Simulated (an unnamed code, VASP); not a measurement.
## CrCl3 (CrCl3 bilayer, AB): VASP beside the unnamed code

Wanted: the spread between two codes on one cell, functional and k mesh. Of the first pair: The structure shown is the start of the unnamed-code relaxation below; VASP solves that cell, so the two are compared at the walk's first step.

Calculated with the unnamed code; plane waves, with VASP 6.6.1 beside it; PBE with D4, DFT+U.

## (1) Starting point

The cell holds 16 atoms: 12 Cl and 4 Cr. Its edges and angles: a = 5.982 Å, b = 5.982 Å, c = 48.155 Å, α = 90.0°, β = 90.0°, γ = 120.0°. Vacuum lies along c.

## (2) the unnamed code: relaxation, PBE with D4, DFT+U

The unnamed code runs on its default PAW (the set named soft_2) files.

The two programs are compared at the cell with which this relaxation starts, whose forces are those of its first step.

input.yaml reads:

```yaml
crystal:
  lattice:
    - [5.98175, 0.0, 0.0]
    - [-2.990875, 5.1803474591, 0.0]
    - [0.0, 0.0, 48.1553560008]
  atoms:
    - { symbol: Cl, position: [0.64, 0.0, 0.4111692166] }
    - { symbol: Cl, position: [0.0, 0.64, 0.4111692166] }
    - { symbol: Cl, position: [0.36, 0.36, 0.4111692166] }
    - { symbol: Cr, position: [0.3333333333, 0.6666666667, 0.4394908637], spin: 3.0 }
    - { symbol: Cr, position: [0.6666666667, 0.3333333333, 0.4394908637], spin: 3.0 }
    - { symbol: Cl, position: [0.36, 0.0, 0.4678125108] }
    - { symbol: Cl, position: [0.0, 0.36, 0.4678125108] }
    - { symbol: Cl, position: [0.64, 0.64, 0.4678125108] }
    - { symbol: Cl, position: [0.3066666667, 0.3333333333, 0.5321874892] }
    - { symbol: Cl, position: [0.6666666667, 0.9733333333, 0.5321874892] }
    - { symbol: Cl, position: [0.0266666667, 0.6933333333, 0.5321874892] }
    - { symbol: Cr, position: [0.0, 0.0, 0.5605091363], spin: -3.0 }
    - { symbol: Cr, position: [0.3333333333, 0.6666666667, 0.5605091363], spin: -3.0 }
    - { symbol: Cl, position: [0.0266666667, 0.3333333333, 0.5888307834] }
    - { symbol: Cl, position: [0.6666666667, 0.6933333333, 0.5888307834] }
    - { symbol: Cl, position: [0.3066666667, 0.9733333333, 0.5888307834] }
  periodic: [true, true, false]
magnetization:
  spin_polarized: true
kpoints:
  mp_grid: { grid: [6, 6, 1] }
hamiltonian:
  xc: pbe
  dispersion: d4
  hubbard: { sites: [{ species: Cr, l: d, u_eff: 4.0 }] }
scf:
  occupations: { method: fermi_dirac, width: 0.05 }
  convergence: { dr2_threshold: 1.0e-09 }
relax:
  f_tol: 0.004
  max_steps: 90
  cell: {}
output:
  write_potential: true
  write_density: true
  volumetric_format: npy
```

Launch:

```
dft run input.yaml --threads 4 --pin off --max-ram 12288MiB --backend cpu --events-out ev --progress --plain --runs-dir out
```

Numbers of over 12 decimals in the logs are rounded to 6 here.

What it wrote:

```text
Warning: relax.cell: scf.convergence.dr2_threshold = 1e-9 eV is looser than the 4.64709339353e-10 eV advised for a relaxation that steers and ends on the stress (1e-10 eV for each atom of the cell: 16, times the square of relax.cell.stress_2d_tol = 0.05 N/m over 18.6 Å (the atoms' height at the walk's start and 5 Å past either face), 2.695e-2 GPa, over a crystal's default 0.05). What an SCF threshold leaves in a stress goes as its square root, and in the free energy as the threshold itself, and one threshold admits the most on a small cell: [figures from the program's tests cut] Set scf.convergence.dr2_threshold to 4.64709339353e-10 eV or tighter. [rest of the remark cut]
Cl: projections on atomic orbitals take those of the free atom [Ne] 3s2 3p5, of charge +0.00 (hamiltonian.pseudopotentials.projection_atoms); the dataset's partial waves leave at most 2.1e-7 of an orbital's norm unspanned inside its sphere
Cr: projections on atomic orbitals take those of the free atom [Ne] 3s2 3p6 3d5 4s1, of charge +0.00 (hamiltonian.pseudopotentials.projection_atoms); the dataset's partial waves leave at most 7.0e-7 of an orbital's norm unspanned inside its sphere
Engine: dft, aarch64-unknown-linux-gnu
Pseudopotentials: kind: paw
Pseudopotential: Cl, paw, valence charge 7, recommended cutoff 420 eV (normal), Cl.paw
Pseudopotential: Cr, paw, valence charge 14, recommended cutoff 420 eV (normal), Cr.paw
Functional definition: PBE
  parameter kappa = 0.804
  parameter beta = 0.066725
  exchange = pbe_x(kappa = kappa, mu = beta*pi^2/3)
  correlation = pbe_c(beta = beta)
Crystal: 16 atoms, lattice volume = 1492.216 Å³
Basis set: ecut = 420 eV, 29009 PW (Γ), exchange–correlation on 80×80×648 points (8 copies of the dense FFT grid, shifted against one another)
Bands: 92, of which v1, the nominal top of the filled ones, is band 70 counted from 1 (69 counted from 0)
Symmetry: 3 space group operations
Space group: P3 (ITA 143), of the structure as read, at distance tolerance 1.1e-4 Å
Magnetic group: BNS 147.15 (UNI 1245), of the structure as read, at distance tolerance 1.1e-4 Å
k-points: 8 of 36 (time reversal used)
Non-local potential: Cl, projectors of the file, l = 0: 2, l = 1: 2, l = 2: 2
Non-local potential: Cr, projectors of the file, l = 0: 3, l = 1: 2, l = 2: 3, l = 3: 1
PAW form: soft (Blöchl's): semilocal exchange-correlation on the pseudo side does not see the compensation charge
PAW one-centre angular grid: Cl, 110 points (default); XC on 64 Gauss nodes
PAW one-centre angular grid: Cr, 590 points (default); XC on 64 Gauss nodes
Initial density: superposition of atomic densities (neutral atoms: chi_scale 0, normalization atom)
Starting moments: Σ|m| = 12 μB on 4 of 16 sites
Starting magnetic order: antiferromagnet; an inversion exchanges its spin sublattices: spin-degenerate at every k-point
Initial wavefunctions: pseudopotential atomic-orbital guess
Functional: x = pbe(κ = 0.804, μ = 0.219515), c = pbe(β = 0.066725)
SCF iter   1: F=—  HF=-26482.376662 eV  |F-HF|=—  |Δ(HF+E_count)|=         —  Δρ=2.53e-2 (↑2.53e-2 ↓2.52e-2)  dr2=4.54e1  dr2_m=8.11e-1  M=0.000 μB ∫|m|=13.370 μB  β_m=1.00  ethr=3.10e-3  ⟨swp⟩=8.2  Hψ=7107  notcnv=0  defer=134
preconditioner: auto → Resta (q_TF=auto, 1.839 Å⁻¹)  ε∞=1.8  [insulator: Δε(μ)=1.199 eV  Ē_g=11.342 eV  σ=0.050 eV  W_gap=1.00  n_scr=154 (ndim 8)  ℏωp=10.0 eV  f_vac=0.746  D(μ)=0.00/eV (n_scr^D=0)  ε∞_Penn≈1.8  vacuum switching on, ρ_ref=9.3e-3 e/Å³]
spin=Collinear: Resta preconditioning applied to the charge; magnetization (m = ρ↑ − ρ↓) channel mixes plain (no charge-response kernel on spin).
SCF iter   2: F=—  HF=-26476.123447 eV  |F-HF|=—  |Δ(HF+E_count)|=    6.25e0  Δρ=1.26e-2 (↑1.26e-2 ↓1.26e-2)  dr2=1.98e0  dr2_m=1.53e0  M=0.000 μB ∫|m|=15.389 μB  β_m=1.00  ethr=3.10e-3  ⟨swp⟩=4.8  Hψ=3592  notcnv=0  defer=180
SCF iter   3: F=—  HF=-26476.504421 eV  |F-HF|=—  |Δ(HF+E_count)|=   3.81e-1  Δρ=4.40e-3 (↑4.40e-3 ↓4.39e-3)  dr2=7.15e-1  dr2_m=7.95e-3  M=-0.000 μB ∫|m|=15.114 μB  β_m=0.30  ethr=1.42e-3  ⟨swp⟩=4.6  Hψ=2860  notcnv=0  defer=184
SCF iter   4: F=—  HF=-26476.948611 eV  |F-HF|=—  |Δ(HF+E_count)|=   4.44e-1  Δρ=1.62e-3 (↑1.62e-3 ↓1.61e-3)  dr2=9.43e-2  dr2_m=3.07e-3  M=0.000 μB ∫|m|=15.205 μB  β_m=1.00  ethr=5.11e-4  ⟨swp⟩=4.9  Hψ=3088  notcnv=0  defer=184
[...]
SCF converged after 9 iterations
an eigenvalue changed by more than its tolerance at an iteration that met the thresholds in force, so the SCF went on 2 times, its first undamped step at iteration 7: the last check found none over its tolerance
Magnetization: 0.0000 μB (70.0000 up, 70.0000 down)
Absolute magnetization: 14.4984 μB (∫|ρ↑−ρ↓|, with the PAW one-centre terms)
Spin contamination: 6.3994 ħ² per cell (⟨S²⟩ above its minimum at these occupations)
Per-site moments (μB) at R_I (Å): [(-0.076849, 0.978602), (-0.076849, 0.978602), (-0.076849, 0.978602), (2.873627, 0.978345), (2.872475, 0.977835), (-0.074950, 0.977835), (-0.074950, 0.977835), (-0.074950, 0.977835), (0.074950, 0.977835), (0.074950, 0.977835), (0.074950, 0.977835), (-2.872474, 0.977835), (-2.873627, 0.978345), (0.076849, 0.978602), (0.076849, 0.978602), (0.076849, 0.978602)]
Free energy (F): -26477.692224 eV
Harris-Foulkes:  -26477.692224 eV  (|F-HF|=2.33e-10)
Internal energy: -26477.692224 eV  (E = F + TS)
E sigma→0 (E₀):  -26477.692224 eV
Fermi energy:    -6.469477 eV
--- Per-component energies (eV) ---
  E_band       = -3140.762922
  E_kinetic    = 3284.442402
  E_local      = -489408.159285  (includes V_loc(G=0)·N_el)
  E_nonlocal   = 664.325858
  E_hartree    = 242709.863963
  E_xc         = -1835.096691
  E_vxc        = -2164.291130  (∫ρ·V_xc dr)
  E_hubbard    = 8.402177  (on-site DFT+U / exact-exchange correction)
  E_vhub       = -18.884220  (the Hubbard potential's part of the band-sum identity)
  E_paw        = -12693.584688  (= ΣΔE_a)
  E_vpaw       = -917.927295  (= ΣTr[D̂ρ^β])
  E_aug_tail   = 0.002568  (compensation charges beyond the density's cutoff)
  E_ewald      = 230795.594058
  E_disp       = -3.482585  (pairwise vdW)
  E_smearing   = -0.000000  (= −TS)
  E_closure    = -0.000000  (closes the sum)
  Σ components = -26477.692224   (vs F -26477.692224, Δ=0.00e0)
--- Forces (eV/Å), atoms counted from 1 ---
  atom   1  Cl    -0.00055518    -0.00012708    -0.00033339
  atom   2  Cl     0.00038764    -0.00041726    -0.00033339
  atom   3  Cl     0.00016754     0.00054434    -0.00033339
  atom   4  Cr    -0.00000000    -0.00000000     0.00072608
  atom   5  Cr     0.00000000     0.00000000     0.00169471
  atom   6  Cl    -0.00062924     0.00018169     0.00004282
  atom   7  Cl     0.00015728    -0.00063578     0.00004282
  atom   8  Cl     0.00047197     0.00045410     0.00004282
  atom   9  Cl     0.00062982    -0.00018178    -0.00004333
  atom  10  Cl    -0.00015748     0.00063633    -0.00004333
  atom  11  Cl    -0.00047234    -0.00045454    -0.00004333
  atom  12  Cr     0.00000000    -0.00000000    -0.00169419
  atom  13  Cr     0.00000000     0.00000000    -0.00072548
  atom  14  Cl     0.00055515     0.00012717     0.00033349
  atom  15  Cl    -0.00038771     0.00041719     0.00033349
  atom  16  Cl    -0.00016744    -0.00054436     0.00033349
  max |Σ_I F_I| component: 1.33e-7 eV/Å
--- 2D stress c σ (N/m, compression-positive) ---
        0.020770      -0.000000      -0.000000
        0.000000       0.020770      -0.000000
       -0.000000      -0.000000       0.000000
  P = ½ c Tr σ = 0.0208 N/m
--- Band table (eV; the first three rows and the last of 16) ---
  k-point 0 ↑: bands = [... 66 lower, -7.9450, -7.9450, -7.7286, -7.7286, -5.2133, -5.2133, -4.9835, -4.9835, ... 18 higher]
  k-point 1 ↑: bands = [... 66 lower, -7.9820, -7.9596, -7.7878, -7.7038, -5.2146, -5.1974, -5.0801, -5.0007, ... 18 higher]
  k-point 2 ↑: bands = [... 66 lower, -8.0115, -7.9638, -7.8715, -7.6847, -5.2053, -5.1917, -5.1422, -5.0665, ... 18 higher]
  k-point 7 ↓: bands = [... 66 lower, -7.9771, -7.9642, -7.7426, -7.7339, -5.2369, -5.1660, -5.1542, -4.9710, ... 18 higher]
  the weakly bound empty levels are not read free of the cell's end (hubbard_term)
--- Relaxed structure (5 steps of the walk, 5 accepted, 1 SCFs on fresh bases) ---
  F+E_penalty+E_count = -26477.69222356 eV   max|allowed force component| = 1.695e-3 eV/Å   (the final SCF, on the basis selected at the relaxed cell)
  cell:  # Å, volume = 1512.7026 Å³
    - [6.022671, 2.495310811966431e-19, 0]
    - [-3.011336, 5.215786, 0]
    - [0, 0, 48.1553560008]
  atoms:
    - { symbol: Cl, position: [0.646563, -0.00019266, 0.411535] }
    - { symbol: Cl, position: [0.00019266, 0.646756, 0.411535] }
    - { symbol: Cl, position: [0.353244, 0.353437, 0.411535] }
    - { symbol: Cr, position: [0.333333, 0.666667, 0.439617] }
    - { symbol: Cr, position: [0.666667, 0.333333, 0.439564] }
    - { symbol: Cl, position: [0.352384, 0.000351161, 0.467507] }
    - { symbol: Cl, position: [-0.000351161, 0.352033, 0.467507] }
    - { symbol: Cl, position: [0.647967, 0.647616, 0.467507] }
    - { symbol: Cl, position: [0.314283, 0.332982, 0.532493] }
    - { symbol: Cl, position: [0.667018, 0.981300, 0.532493] }
    - { symbol: Cl, position: [0.018700, 0.685717, 0.532493] }
    - { symbol: Cr, position: [-1.714156959434994e-17, 3.683607681983827e-17, 0.560436] }
    - { symbol: Cr, position: [0.333333, 0.666667, 0.560383] }
    - { symbol: Cl, position: [0.020103, 0.333526, 0.588465] }
    - { symbol: Cl, position: [0.666474, 0.686577, 0.588465] }
    - { symbol: Cl, position: [0.313423, 0.979897, 0.588465] }
```

It took 14 min on 4 threads of Arm Neoverse V1, shared host; peak memory 4.4 GiB.

(Continued in part 2 of 3.)

[Lines on the potential files, build, host, timing and source positions are cut from VASP's logs without a mark.]

[Logs are printed without paths, hosts, clocks, repeated set-up lines and the standing remarks that a program may print on its own settings, such as how far it seeks lower states.]

[Hosts, paths, dates, database ids (printed as entryN), source tags and the programs' standing remarks are cut or masked in the printed files.]

[VASP runs that did not converge can be left out without a line of their own.]
